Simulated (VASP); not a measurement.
Cost and result of VASP (PAW) for the lattice constant a of CuAu (L1_0) in its two-atom tetragonal cell. Static lattice. The cost counts the five points of the equation of state, all on the same mesh and cut-off. The runs took different numbers of SCF iterations (PBE 131, LDA 276, PBEsol 275, SCAN 297), and the ratios hold that difference too: LDA and PBEsol aren't dearer than PBE per iteration. With PBE it took about 4 core-minutes. The timings are rough (shared machines, no repeats); factors under 2 mean little.

```
level     k-mesh  cut-off (eV)  lattice constant a (Å)  cost over PBE
------  --------  ------------  ----------------------  -------------
PBE     13×13×10           520                   2.831      reference
LDA     13×13×10           520                   2.761  about 2 times
PBEsol  13×13×10           520                   2.782  about 2 times
SCAN    13×13×10           520                       …              …
```

Task: Fill in the missing entries.

Result: 
- SCAN, lattice constant a (Å): 2.776
- SCAN, cost over PBE: about 8 times

Left out are levels that failed, relaxed to a doubtful cell shape, ran on another kind of processor or have no fit band path; at most nine are shown.

The compound is CuAu in the L1_0 structure.
